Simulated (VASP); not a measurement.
SrSnO3 (space group Pm-3m): computed properties

Computed with r2SCAN meta-GGA, VASP's PBE PAW potentials (set 64) (plane waves; VASP).

For SrSnO$_{3}$, the space group is Pm-3m (221) and the cell comes out as a = 4.067 Å, b = 4.067 Å, c = 4.067 Å, α = 90.00°, β = 90.00°, γ = 90.00°. The volume per atom is 13.46 Å^3/atom. The band gap (over mesh and band path) is 2.15 eV and the smallest direct gap (over mesh and band path) comes out as 3.00 eV. The band-edge character without spin-orbit coupling is indirect, R to Γ and the band gap with spin-orbit coupling is 2.15 eV. The density comes out as 6.28 g/cm³.

```yaml
crystal:
  lattice:
    - [4.06716, 0.00000, 0.00000]
    - [0.00000, 4.06716, 0.00000]
    - [0.00000, 0.00000, 4.06716]
  atoms:
    - { symbol: Sr, position: [0.50000, 0.50000, 0.50000] }
    - { symbol: Sn, position: [0.00000, 0.00000, 0.00000] }
    - { symbol: O, position: [0.50000, 0.00000, 0.00000] }
    - { symbol: O, position: [0.00000, 0.50000, 0.00000] }
    - { symbol: O, position: [0.00000, 0.00000, 0.50000] }
```

Unless said otherwise, spin-orbit coupling is left out, though it shifts the bands of the heavy elements here.

The structure comes from a computed database's SrSnO3 entry (Pm-3m); how it stands against other phases isn't given here. It was relaxed first. Symmetry was kept, so distortions that lower it aren't found.
